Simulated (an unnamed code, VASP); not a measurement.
# ZrSi: VASP beside the unnamed code, part 2 of 2

Aim: how closely do two programs agree when they are given the same cell, functional and k mesh? The cell is generated by rule, not measured, and may not be a known phase. The cell is taken from a series of runs on this material, whose earlier steps may have relaxed or scaled it; both programs get it as it stands.

VASP 6.6.1 and the unnamed code.

So far: Set-up; VASP: relaxation of cell and atoms, PBEsol; the unnamed code: relaxation of cell and atoms, PBEsol.

The structure was built from a prototype and need not be the compound's stable phase.

### 4. Comparison

Known differences besides the PAW data sets themselves: the cutoff is 420 eV in the unnamed code and 500 eV in VASP; the unnamed code makes its cores anew for this functional, VASP keeps those of its PBE data sets; the unnamed code adds a Pulay correction to the stress that steers its cell, VASP none. Total energies have different zeros and are not compared.

Compared:

```csv
quantity,unnamed code,VASP,difference
volume (Å³),38.09,38.15,-0.15 %
"edge a after relaxation, in the typed setting (Å)",3.777,3.779,-0.05 %
```

### 5. The unnamed code: relaxation of cell and atoms, PBEsol

The relaxed volume is the usual yardstick between codes: its relative difference is about their pressure difference at one cell divided by the bulk modulus.

The cell is taken from a series of runs on this material, whose earlier steps may have relaxed or scaled it; both programs get it as it stands.

File input.yaml:

```yaml
crystal:
  lattice:
    - [4.5852914072, -3.1111e-06, 0.0]
    - [-2.2926430093, 3.9709803979, 0.0]
    - [0.0, 0.0, 5.2455271269]
  atoms:
    - { symbol: Zr, position: [0.3333333333, 0.6666666667, 0.25] }
    - { symbol: Zr, position: [0.6666666667, 0.3333333333, 0.75] }
    - { symbol: Si, position: [0.6666666667, 0.3333333333, 0.25] }
    - { symbol: Si, position: [0.3333333333, 0.6666666667, 0.75] }
kpoints:
  mp_grid: { grid: [12, 12, 6] }
hamiltonian:
  xc: pbesol
scf:
  occupations: { method: methfessel_paxton, width: 0.15 }
output:
  forces: true
  stress: true
  eigenvalues: true
relax:
  adjacent_minimum: "off"
  f_tol: 0.001
  max_steps: 60
  cell: { stress_tol: 0.01 }
```

On the command line:

```bash
$ dft run input.yaml --threads 4 --pin off --max-ram 7168MiB --backend cpu --events-out ev --progress --plain --runs-dir out
```

Numbers of over 12 decimals in the logs are rounded to 6 here.

The log of the run:

```text
[...]
Crystal: 4 atoms, lattice volume = 95.511 Å³
Basis set: ecut = 420 eV, 1871 PW (Γ), exchange–correlation on 64×64×72 points (8 copies of the dense FFT grid, shifted against one another)
Bands: 20, of which v1, the nominal top of the filled ones, is band 16 counted from 1 (15 counted from 0)
Symmetry: 24 space group operations
[...]
k-points: 76 of 864
[...]
--- Relaxed structure (3 steps of the walk, 3 accepted, 1 SCFs on fresh bases) ---
[...]
cell:  # Å, volume = 95.5320 Å³
    - [4.585915, -3.1115279266880894e-6, 0.0]
    - [-2.292955, 3.971520, 0.0]
    - [0.0, 0.0, 5.245250]
  atoms:
    - { symbol: Zr, position: [0.333333, 0.666667, 0.250000] }
    - { symbol: Zr, position: [0.666667, 0.333333, 0.750000] }
    - { symbol: Si, position: [0.666667, 0.333333, 0.250000] }
    - { symbol: Si, position: [0.333333, 0.666667, 0.750000] }
[key lines of the parts left out:]
SCF converged after 7 iterations
Free energy (F): -9501.228867 eV
Fermi energy:    8.259871 eV
P = ⅓ Tr σ = 0.0001 GPa (0.001 kbar)
```

Wall time 5 s (4 threads of AMD EPYC 9R14 (Zen 4), shared host); peak memory 0.56 GiB.

### 6. VASP: relaxation of cell and atoms, PBEsol

The same cell, functional, mesh and smearing now go to VASP, with its own data sets and cutoff.

File INCAR:

```
SYSTEM = ZrSi
PREC = Accurate
ENCUT = 500
EDIFF = 1E-07
NELM = 120
ISMEAR = 1
SIGMA = 0.15
LREAL = .FALSE.
ALGO = Normal
GGA = PS
NBANDS = 22
LASPH = .TRUE.
LORBIT = 11
LWAVE = .FALSE.
LCHARG = .FALSE.
ISIF = 3
IBRION = 2
NSW = 80
EDIFFG = -0.005
GGA_COMPAT = .FALSE.
NELMIN = 4
KPAR = 2
```

File POSCAR:

```
ZrSi
1.0
    4.5852910000     -0.0000030000      0.0000000000
   -2.2926430000      3.9709800000      0.0000000000
    0.0000000000      0.0000000000      5.2455270000
Zr Si
2 2
Direct
    0.3333334060      0.6666666667      0.2500000477
    0.6666668121      0.3333333333      0.7499999523
    0.6666668121      0.3333333333      0.2500000477
    0.3333334060      0.6666666667      0.7499999523
```

File KPOINTS:

```
Automatic mesh
0
Gamma
12 12 6
0 0 0
```

Potentials, in the order of the species: Zr_sv and Si (PBE family, release 64).

On the command line:

```bash
$ mpirun -np 2 vasp_std
```

The log of the run:

```text
[banner, memory and clock lines left out]
running    2 mpi-ranks, on    1 nodes
[...]
[... a notice as in an earlier step ...]

 LDA part: xc-table for (Slater+PW92), standard interpolation
 POSCAR, INCAR and KPOINTS ok, starting setup
[...]
entering main loop
       N       E                     dE             d eps       ncg     rms          rms(c)
DAV:   1     0.242916450228E+03    0.24292E+03   -0.15481E+04  3368   0.130E+03
DAV:   2    -0.123577829888E+02   -0.25527E+03   -0.24481E+03  3942   0.351E+02
DAV:   3    -0.321741967915E+02   -0.19816E+02   -0.19400E+02  6186   0.723E+01
DAV:   4    -0.332262351278E+02   -0.10520E+01   -0.10496E+01  4574   0.164E+01
[...]
DAV:  12    -0.306251352807E+02   -0.24054E-07   -0.79138E-06  4254   0.196E-02    0.274E-03
DAV:  13    -0.306251354289E+02   -0.14825E-06   -0.43920E-07  3734   0.402E-03    0.117E-03
DAV:  14    -0.306251353993E+02    0.29588E-07   -0.91472E-08  3088   0.214E-03
   1 F= -.30625135E+02 E0= -.30625304E+02  d E =-.306251E+02
[...]
2 F= -.30625134E+02 E0= -.30625300E+02  d E =0.174154E-05
 trial-energy change:    0.000002  1 .order    0.000001   -0.000275    0.000278
 step:   0.4963(harm=  0.4980)  dis= 0.00000  next Energy=   -30.625204 (dE=-0.683E-04)
[...]
N       E                     dE             d eps       ncg     rms          rms(c)
DAV:   1    -0.306257051092E+02   -0.57138E-03   -0.17048E-02  3548   0.112E+00    0.226E-01
DAV:   2    -0.306252838335E+02    0.42128E-03   -0.19435E-03  4058   0.332E-01    0.740E-02
DAV:   3    -0.306251861536E+02    0.97680E-04   -0.47312E-04  5392   0.141E-01    0.385E-02
DAV:   4    -0.306251932999E+02   -0.71463E-05   -0.41982E-05  4636   0.340E-02    0.123E-02
DAV:   5    -0.306251993302E+02   -0.60303E-05   -0.24668E-05  5694   0.254E-02    0.110E-02
DAV:   6    -0.306252029341E+02   -0.36039E-05   -0.18120E-06  5000   0.844E-03    0.369E-03
DAV:   7    -0.306252036210E+02   -0.68685E-06   -0.56004E-07  5056   0.335E-03    0.127E-03
DAV:   8    -0.306252037330E+02   -0.11207E-06   -0.31845E-08  2386   0.131E-03    0.416E-04
DAV:   9    -0.306252037799E+02   -0.46914E-07   -0.85131E-09  2146   0.838E-04
   3 F= -.30625204E+02 E0= -.30625371E+02  d E =-.683806E-04
[...]
reached required accuracy - stopping structural energy minimisation
```

OUTCAR, selected parts (step 6):

```text
  Total        0.0121376      0.0121376     -0.0167721     -0.0000000     -0.0000000      0.0000000
  in kB        0.2032879      0.2032879     -0.2809098     -0.0000000     -0.0000000      0.0000000
  external PRESSURE =       0.0418887 kB  Pullay stress =       0.0000000 kB

 POSITION                                       TOTAL-FORCE (eV/Angst)
 -----------------------------------------------------------------------------------
      0.00000      2.64859      1.31216         0.000000     -0.000000      0.000000
      2.29375      1.32429      3.93649        -0.000000      0.000000     -0.000000
      2.29375      1.32429      1.31216         0.000000      0.000000      0.000000
      0.00000      2.64859      3.93649        -0.000000      0.000000     -0.000000
 -----------------------------------------------------------------------------------
    total drift:                               -0.001218      0.000080      0.000194

  FREE ENERGIE OF THE ION-ELECTRON SYSTEM (eV)
  ---------------------------------------------------
  free  energy   TOTEN  =       -30.6252037799 eV

  energy  without entropy=      -30.6257064345  energy(sigma->0) =      -30.62537133

[... 1 part as in an earlier step ...]

[... 3 further parts left out ...]
[key lines of the parts left out:]
E-fermi :   5.6547
```

The run keeps the 24 symmetry operations of its start, so it cannot find a distortion of lower symmetry.

### 7. Differences

The two programs side by side:

```csv
quantity,unnamed code,VASP,difference
volume (Å³),95.53,95.66,-0.13 %
"edge a after relaxation, in the typed setting (Å)",4.586,4.588,-0.03 %
"edge c after relaxation, in the typed setting (Å)",5.245,5.249,-0.07 %
```

### 8. VASP: relaxation of cell and atoms, PBEsol

The relaxed volume is the usual yardstick between codes: its relative difference is about their pressure difference at one cell divided by the bulk modulus. The cell compared in this pair holds 96.27 Å³, against 95.51 Å³ for the pair before.

INCAR: that of step 6 with these lines changed.

```diff
@@ -5,4 +5,4 @@
 NELM = 120
-ISMEAR = 1
-SIGMA = 0.15
+ISMEAR = 0
+SIGMA = 0.1
 LREAL = .FALSE.
```

File POSCAR:

```
ZrSi
1.0
    4.2546100000     -0.0000030000      0.0000000000
   -2.1273020000      3.6846020000      0.0000000000
    0.0000000000      0.0000000000      6.1410000000
Zr Si
2 2
Direct
    0.3333332881      0.6666665762      0.2500000000
    0.6666667119      0.3333334238      0.7500000000
    0.6666667119      0.3333334238      0.2500000000
    0.3333332881      0.6666665762      0.7500000000
```

KPOINTS is that of step 6.

On the command line:

```bash
$ mpirun -np 2 vasp_std
```

The log of the run:

```text
[... set-up lines as in an earlier step ...]
 entering main loop
       N       E                     dE             d eps       ncg     rms          rms(c)
DAV:   1     0.244727707055E+03    0.24473E+03   -0.15450E+04  3352   0.130E+03
DAV:   2    -0.105746806050E+02   -0.25530E+03   -0.24581E+03  3970   0.351E+02
DAV:   3    -0.300395051537E+02   -0.19465E+02   -0.19070E+02  6156   0.722E+01
DAV:   4    -0.310785902433E+02   -0.10391E+01   -0.10361E+01  4530   0.167E+01
[...]
DAV:  13    -0.284863970095E+02   -0.11449E-06   -0.45305E-07  3722   0.460E-03    0.135E-03
DAV:  14    -0.284863969063E+02    0.10324E-06   -0.61132E-08  2788   0.197E-03    0.328E-04
DAV:  15    -0.284863968963E+02    0.10000E-07   -0.23868E-08  2602   0.991E-04
   1 F= -.28486397E+02 E0= -.28485007E+02  d E =-.284864E+02
[... from here on, the cycles between the ionic steps are left out ...]
   2 F= -.30315556E+02 E0= -.30313403E+02  d E =-.182916E+01
   4 F= -.30450308E+02 E0= -.30448518E+02  d E =0.657947E-01
   5 F= -.30611534E+02 E0= -.30609636E+02  d E =-.954306E-01
   6 F= -.30611594E+02 E0= -.30609699E+02  d E =-.954904E-01
   7 F= -.30626181E+02 E0= -.30624364E+02  d E =-.145876E-01
   8 F= -.30627860E+02 E0= -.30626023E+02  d E =-.162661E-01
   9 F= -.30627853E+02 E0= -.30626015E+02  d E =-.162599E-01
  10 F= -.30627857E+02 E0= -.30626021E+02  d E =-.357650E-05
  11 F= -.30627859E+02 E0= -.30626022E+02  d E =-.565224E-05
  12 F= -.30627865E+02 E0= -.30626029E+02  d E =-.561358E-05
 trial-energy change:   -0.000006  1 .order   -0.000005   -0.000013    0.000002
 step:   0.6295(harm=  0.6295)  dis= 0.00000  next Energy=   -30.627865 (dE=-0.559E-05)
 reached required accuracy - stopping structural energy minimisation
```

OUTCAR, selected parts (step 8):

```text
  Total        0.0036603      0.0036603     -0.0052009      0.0000000      0.0000000      0.0000000
  in kB        0.0612930      0.0612930     -0.0870915      0.0000000      0.0000000      0.0000000
  external PRESSURE =       0.0118315 kB  Pullay stress =       0.0000000 kB

 POSITION                                       TOTAL-FORCE (eV/Angst)
 -----------------------------------------------------------------------------------
      0.00000      2.64889      1.31213         0.000000      0.000000      0.000000
      2.29401      1.32445      3.93638        -0.000000     -0.000000      0.000000
      2.29401      1.32445      1.31213        -0.000000     -0.000000      0.000000
      0.00000      2.64889      3.93638        -0.000000     -0.000000      0.000000
 -----------------------------------------------------------------------------------
    total drift:                               -0.000092     -0.000134      0.000023

  FREE ENERGIE OF THE ION-ELECTRON SYSTEM (eV)
  ---------------------------------------------------
  free  energy   TOTEN  =       -30.6278647083 eV

  energy  without entropy=      -30.6241931154  energy(sigma->0) =      -30.62602891

[... 2 parts as in an earlier step ...]

[... 2 further parts left out ...]
[key lines of the parts left out:]
E-fermi :   5.6543
```

### 9. The unnamed code: relaxation of cell and atoms, PBEsol

The same cell, functional, mesh and smearing now go to the unnamed code, which takes its cutoff from its data sets.

The cell is taken from a series of runs on this material, whose earlier steps may have relaxed or scaled it; both programs get it as it stands.

File input.yaml:

```yaml
crystal:
  lattice:
    - [4.25461, 0.0, 0.0]
    - [-2.1273, 3.6846, 0.0]
    - [0.0, 0.0, 6.141]
  atoms:
    - { symbol: Zr, position: [0.333333, 0.666667, 0.25] }
    - { symbol: Zr, position: [0.666667, 0.333333, 0.75] }
    - { symbol: Si, position: [0.666667, 0.333333, 0.25] }
    - { symbol: Si, position: [0.333333, 0.666667, 0.75] }
kpoints:
  mp_grid: { grid: [12, 12, 6] }
hamiltonian:
  xc: pbesol
scf:
  occupations: { method: gaussian, width: 0.1 }
output:
  forces: true
  stress: true
  eigenvalues: true
  write_density: true
  write_potential: true
  elf: true
  volumetric_format: npy
relax:
  adjacent_minimum: "off"
  f_tol: 0.005
  max_steps: 80
  cell: { stress_tol: 0.05 }
```

On the command line:

```bash
$ dft run input.yaml --threads 4 --pin off --max-ram 7168MiB --backend cpu --events-out ev --progress --plain --runs-dir out
```

The log of the run:

```text
[...]
--- Relaxed structure (6 steps of the walk, 6 accepted, 1 SCFs on fresh bases) ---
[...]
cell:  # Å, volume = 95.5111 Å³
    - [4.585291, -3.111118706079345e-6, 0.0]
    - [-2.292643, 3.970980, 0.0]
    - [0.0, 0.0, 5.245527]
  atoms:
    - { symbol: Zr, position: [0.333333, 0.666667, 0.250000] }
    - { symbol: Zr, position: [0.666667, 0.333333, 0.750000] }
    - { symbol: Si, position: [0.666667, 0.333333, 0.250000] }
    - { symbol: Si, position: [0.333333, 0.666667, 0.750000] }
[key lines of the parts left out:]
SCF converged after 5 iterations
Free energy (F): -9501.230740 eV
Fermi energy:    8.263602 eV
P = ⅓ Tr σ = 0.0226 GPa (0.226 kbar)
```

Wall time 9.4 s (4 threads of AMD EPYC 9R14 (Zen 4), shared host); peak memory 0.56 GiB.

### 10. Differences

Compared:

```csv
quantity,unnamed code,VASP,difference
volume (Å³),95.51,95.68,-0.18 %
"edge a after relaxation, in the typed setting (Å)",4.585,4.588,-0.06 %
"edge c after relaxation, in the typed setting (Å)",5.245,5.248,-0.06 %
```

### 11. Summary of results

| Quantity | Value |
| --- | --- |
| difference in volume (relaxation of cell and atoms, PBEsol) | -0.15 % |
| difference in volume (relaxation of cell and atoms, PBEsol) | -0.13 % |
| difference in volume (relaxation of cell and atoms, PBEsol) | -0.18 % |

What this shows: The difference in volume is -0.18 % (relaxation of cell and atoms, PBEsol), within the 1.2 % picked in this series as the mark of a large difference, as far as the stopping tolerances let one tell. 1 further run on this material is not shown. How closely two codes agree says nothing of how well the functional describes the real material.

[Lines on the potential files, build, host, timing and source positions are cut from VASP's logs without a mark.]

[Logs are printed without paths, hosts, clocks, repeated set-up lines and the standing remarks that a program may print on its own settings, such as how far it seeks lower states.]

[Hosts, paths, dates, database ids (printed as entryN), source tags and the programs' standing remarks are cut or masked in the printed files.]
